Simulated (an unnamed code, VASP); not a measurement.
# Cross-check of Te2Pt between VASP and the unnamed code, part 2 of 2

Wanted: the spread between two codes on one cell, functional and k mesh. The cell is taken from a series of runs on this material, whose earlier steps may have relaxed, scaled, displaced or heated it; both programs get it as it stands.

VASP 6.6.1 and the unnamed code.

So far: The starting structure; VASP: zone-centre phonons, PBE.

### Step 3. The unnamed code: zone-centre phonons, PBE

Level of this step: the unnamed code beside VASP: Kohn-Sham DFT, plane waves, PBE (unnamed code).

The unnamed code runs on its PAW soft_1 files.

The same cell, functional, mesh and smearing now go to the unnamed code, which takes its cutoff from its data sets.

Input file input.yaml:

```yaml
crystal:
  lattice:
    - [4.0987562405, 0.0, 0.0]
    - [-2.0493781203, 3.5496270282, 0.0]
    - [0.0, 0.0, 31.0]
  atoms:
    - { symbol: Pt, position: [0.3333333333, 0.6666666667, 0.3225806452] }
    - { symbol: Te, position: [0.6666666667, 0.3333333333, 0.3691928655] }
    - { symbol: Te, position: [0.6666666667, 0.3333333333, 0.2759684249] }
  periodic: [true, true, false]
kpoints:
  mp_grid: { grid: [12, 12, 1] }
hamiltonian:
  xc: pbe
  pseudopotentials: { kind: paw, paw: { folder: soft_1 } }
scf:
  occupations: { method: methfessel_paxton, width: 0.2 }
output:
  eigenvalues: true
phonons:
  method: dfpt
```

Command:

```console
> dft run input.yaml --threads 4 --pin off --max-ram 16384MiB --backend cpu --events-out ev --progress --plain --runs-dir out
```

Numbers of over 12 decimals in the logs are rounded to 6 here.

What it wrote:

```text
Warning: crystal.symmetry: narrowed to the stabiliser of the run's FFT grids — unitary ops 12 → 6. A phonons.method: dfpt run fills in the rows of the dynamical matrix that it does not solve by its symmetry operations, which is exact only for operations that map its FFT grids onto themselves: filled in by any other, the frequencies could depend on the order in which like atoms are typed, or, by more than the grids' own error, on where the crystal sits among the grids' points. Excluded: 6 operations. The run can therefore solve more perturbations, solve them on more k-points, or both, and cost more. [rest of the remark cut]
Engine: dft, aarch64-unknown-linux-gnu
Pseudopotentials: kind: paw
Pseudopotential: Pt, paw, valence charge 18, recommended cutoff 420 eV (normal), soft_1/Pt.paw
Pseudopotential: Te, paw, valence charge 16, recommended cutoff 420 eV (normal), soft_1/Te.paw
Functional definition: PBE
  parameter kappa = 0.804
  parameter beta = 0.066725
  exchange = pbe_x(kappa = kappa, mu = beta*pi^2/3)
  correlation = pbe_c(beta = beta)
Crystal: 3 atoms, lattice volume = 451.021 Å³
Basis set: ecut = 420 eV, 8755 PW (Γ), exchange–correlation on 60×60×432 points (8 copies of the dense FFT grid, shifted against one another)
Bands: 30, of which v1, the nominal top of the filled ones, is band 25 counted from 1 (24 counted from 0)
Symmetry: 12 space group operations
k-points: 43 of 144 (irreducible under 2 space group operations, time reversal used)
Non-local potential: Pt, projectors of the file, l = 0: 3, l = 1: 2, l = 2: 2, l = 3: 1
Non-local potential: Te, projectors of the file, l = 0: 2, l = 1: 2, l = 2: 2, l = 3: 1
PAW form: soft (Blöchl's): semilocal exchange-correlation on the pseudo side does not see the compensation charge
PAW one-centre angular grid: Pt, 590 points (default); XC on 64 Gauss nodes
PAW one-centre angular grid: Te, 590 points (default); XC on 64 Gauss nodes
Initial density: superposition of atomic densities (neutral atoms: chi_scale 0, normalization atom)
Initial wavefunctions: pseudopotential atomic-orbital guess
Functional: x = pbe(κ = 0.804, μ = 0.219515), c = pbe(β = 0.066725)
iter 1 solved again at ethr=1.99e-3 eV; its pass at ethr=3.10e-3 eV (dr2=9.96e-1 eV) is discarded
SCF iter   1: F=—  HF=-26485.178963 eV  |F-HF|=—  |Δ(HF+E_count)|=         —  Δρ=1.68e-2  dr2=1.02e0  ethr=1.99e-3  ⟨swp⟩=1.7  Hψ=10303  notcnv=0
preconditioner: auto → LDOS  [metal: Δε(μ)=0.049 eV  Ē_g=7.845 eV  σ=0.200 eV  W_gap=0.20  n_scr=60 (ndim 8)  ℏωp=8.2 eV  f_vac=0.773  D(μ)=1.48/eV (n_scr^D=6)  β→1.0]
SCF iter   2: F=—  HF=-26485.062606 eV  |F-HF|=—  |Δ(HF+E_count)|=   1.16e-1  S|Δr|=    0.00e0  Δρ=1.07e-2  dr2=5.68e-1  ethr=1.99e-3  ⟨swp⟩=3.6  Hψ=3476  notcnv=0
SCF iter   3: F=—  HF=-26484.923994 eV  |F-HF|=—  |Δ(HF+E_count)|=   1.39e-1  S|Δr|=    0.00e0  Δρ=1.27e-3  dr2=1.42e-2  ethr=1.14e-3  ⟨swp⟩=2.9  Hψ=3130  notcnv=0
SCF iter   4: F=—  HF=-26484.920349 eV  |F-HF|=—  |Δ(HF+E_count)|=   3.64e-3  S|Δr|=    0.00e0  Δρ=6.29e-4  dr2=2.61e-3  ethr=2.83e-5  ⟨swp⟩=3.6  Hψ=2885  notcnv=0
SCF iter   5: F=—  HF=-26484.919757 eV  |F-HF|=—  |Δ(HF+E_count)|=   5.93e-4  S|Δr|=    0.00e0  Δρ=1.81e-4  dr2=4.69e-4  ethr=5.22e-6  ⟨swp⟩=2.9  Hψ=2545  notcnv=0
SCF iter   6: F=—  HF=-26484.919707 eV  |F-HF|=—  |Δ(HF+E_count)|=   5.01e-5  S|Δr|=    0.00e0  Δρ=5.72e-5  dr2=2.78e-5  ethr=9.38e-7  ⟨swp⟩=3.4  Hψ=2366  notcnv=0
SCF iter   7: F=—  HF=-26484.919699 eV  |F-HF|=—  |Δ(HF+E_count)|=   7.66e-6  S|Δr|=    0.00e0  Δρ=1.67e-5  dr2=2.17e-6  ethr=5.55e-8  ⟨swp⟩=3.4  Hψ=2587  notcnv=0
SCF iter   8: F=—  HF=-26484.919808 eV  |F-HF|=—  |Δ(HF+E_count)|=   1.09e-4  S|Δr|=    0.00e0  Δρ=1.95e-6  dr2=3.22e-8  ethr=4.35e-9  ⟨swp⟩=3.3  Hψ=2381  notcnv=0
SCF iter   9: F=—  HF=-26484.919808 eV  |F-HF|=—  |Δ(HF+E_count)|=   8.58e-8  S|Δr|=    0.00e0  Δρ=5.95e-7  dr2=2.15e-9  ethr=6.43e-11  ⟨swp⟩=3.5  Hψ=2915  notcnv=0
SCF iter  10: F=—  HF=-26484.919808 eV  |F-HF|=—  |Δ(HF+E_count)|=   7.87e-9  S|Δr|=    0.00e0  Δρ=1.07e-7  dr2=9.15e-11  ethr=4.30e-12  ⟨swp⟩=3.3  Hψ=2666  notcnv=0
SCF iter  11: F=-26484.919808 eV  HF=-26484.919808 eV  |F-HF|=2.18e-11  |Δ(HF+E_count)|=  4.47e-10  S|Δr|=    0.00e0  Δρ=2.95e-8  dr2=4.44e-12  ethr=1.00e-12  ⟨swp⟩=16.9  Hψ=10197  notcnv=0
SCF 1 converged in 11 iterations: F = -26484.919808 eV  dr2 = 4.44e-12
  greatest PAW one-centre occupation: 1.000 electrons in one spin orbital (limit 2), on the Pt atom at site 0 (counted from 0), in its partial waves of l = 0
DFPT response loops at Γ: preconditioner auto → none (partly filled bands, converged f_vac=0.777); β = 0.50; Broyden in place of MSR1
SCF converged after 11 iterations
Stability not checked: this state was not tested for a lower state beside it, because cold or Methfessel-Paxton smearing, or corrected tetrahedra, fill the levels in a way that the test cannot read (fill_not_monotonic; see scf.lower_state_search)
Free energy (F): -26484.919808 eV
Harris-Foulkes:  -26484.919808 eV  (|F-HF|=2.18e-11)
Internal energy: -26484.920470 eV  (E = F + TS)
E sigma→0 (E₀):  -26484.919974 eV
Entropy (-TS):   0.000661 eV (0.220 meV/atom)
Fermi energy:    -3.764083 eV
Step filling:    the computed levels leave a gap of 0.0000 eV = 0.0 smearing widths at the electron count; against every level under it full and every level over it empty, smearing changes F+E_penalty+E_count by -0.577 meV and its σ→0 estimate by -0.742 meV
--- Per-component energies (eV) ---
  E_band       = -1572.225751
  E_kinetic    = 939.667380
  E_local      = -103457.155047  (includes V_loc(G=0)·N_el)
  E_nonlocal   = 333.763155
  E_hartree    = 51095.417063
  E_xc         = -475.866129
  E_vxc        = -473.179090  (∫ρ·V_xc dr)
  E_paw        = -18824.575345  (= ΣΔE_a)
  E_vpaw       = -1106.157380  (= ΣTr[D̂ρ^β])
  E_aug_tail   = 0.001288  (compensation charges beyond the density's cutoff)
  E_ewald      = 43903.827165
  E_smearing   = 0.000661  (= −TS)
  E_closure    = 0.000000  (closes the sum)
  Σ components = -26484.919808   (vs F -26484.919808, Δ=0.00e0)
--- Band table (eV; the first three rows and the last of 43) ---
  k-point 0: bands = [... 21 lower, -6.2433, -4.4218, -3.3747, -3.3747, -3.2544, -3.2544, -2.3029, -0.5466, ... 1 higher]
  k-point 1: bands = [... 21 lower, -6.3063, -4.3778, -3.8506, -3.5516, -3.5195, -3.2133, -1.7982 (-1.7981°), -0.4810, ... 1 higher]
  k-point 2: bands = [... 21 lower, -6.4951, -4.5393, -4.5338, -3.9921, -3.7661, -3.1076, -1.1552 (-1.1552°), -0.3056, ... 1 higher]
  k-point 42: bands = [... 21 lower, -7.1980, -6.6201, -6.1315, -5.3567, -3.5459, -2.5297, -0.6185, 0.8122, ... 1 higher]
  ° read free of the cell's end (the report's vacuum.weakly_bound_levels)
--- Phonons (Γ-DFPT): 6 representative perturbations + reference, on 43 of 144 k-points (Σ response iterations 33) ---
  ASR residual: 1.927e-4 → 0.000e0 eV/Å²; symmetrization residual: 8.826e-5 eV/Å²
  The last average, over the group as it would stand without the narrowing to the FFT grids, took up to 3.377e-6 eV/Å² of the zone centre's force constants
  ASR residual per site (eV/Å²): 1.93e-4 5.85e-5 5.86e-5
  Γ frequencies (cm⁻¹): 0.00 0.00 0.00 78.69 78.69 93.04 101.23 101.23 162.61
  non-analytic LO–TO correction: not included (Born effective charges unavailable; polar crystals: no LO–TO splitting at Γ)
```

It took 3.1 min on 4 threads of Arm Neoverse V1, shared host; peak memory 2.2 GiB.

### Step 4. Differences

Known differences besides the potentials themselves: the unnamed code cuts the interaction across the vacuum, VASP repeats the sheet without a dipole correction; the data sets hold 50 valence electrons in the unnamed code (on its PAW soft_1 files) and 22 in VASP; the cutoff is 420 eV in the unnamed code and 500 eV in VASP. Total energies have different zeros and are not compared.

Both answers:

| quantity | unnamed code | VASP | difference |
| --- | --- | --- | --- |
| optical mode 1 to 2 (cm⁻¹) | 78.7 | 78.3 | +0.54 % |
| optical mode 3 (cm⁻¹) | 93.0 | 92.4 | +0.72 % |
| optical mode 4 to 5 (cm⁻¹) | 101.2 | 101.2 | +0.07 % |
| optical mode 6 (cm⁻¹) | 162.6 | 163.2 | -0.37 % |

Modes are paired by rising frequency, not by their patterns, so a pair may set unlike modes beside each other; they are those without the splitting of longitudinal modes. Where the cell holds vacuum, a pressure given here is an average over it and none of the material.

### Step 5. Summary of results

| Property | Result |
| --- | --- |
| r.m.s. difference of the optical zone-centre modes, each program's sorted by frequency (zone-centre phonons, PBE) | 0.44 cm⁻¹ |
| difference in optical mode 3 (zone-centre phonons, PBE) | +0.7 % |

What this shows: The r.m.s. difference of the optical zone-centre modes, each program's sorted by frequency is 0.44 cm⁻¹ (zone-centre phonons, PBE). The data sets hold unlike numbers of valence electrons (50 in the unnamed code and 22 in VASP), so part of the differences may come from the potentials. Among the rows given in per cent, the largest difference of the zone-centre phonons, PBE pair is in optical mode 3, +0.7 %. Such differences can come from data sets, numerical settings and the points named under the comparisons, not from the functional's error against experiment.

[Lines on the potential files, build, host, timing and source positions are cut from VASP's logs without a mark.]

[Logs are printed without paths, hosts, clocks, repeated set-up lines and the standing remarks that a program may print on its own settings, such as how far it seeks lower states.]

[Hosts, paths, dates, database ids (printed as entryN), source tags and the programs' standing remarks are cut or masked in the printed files.]

[VASP runs that did not converge can be left out without a line of their own.]
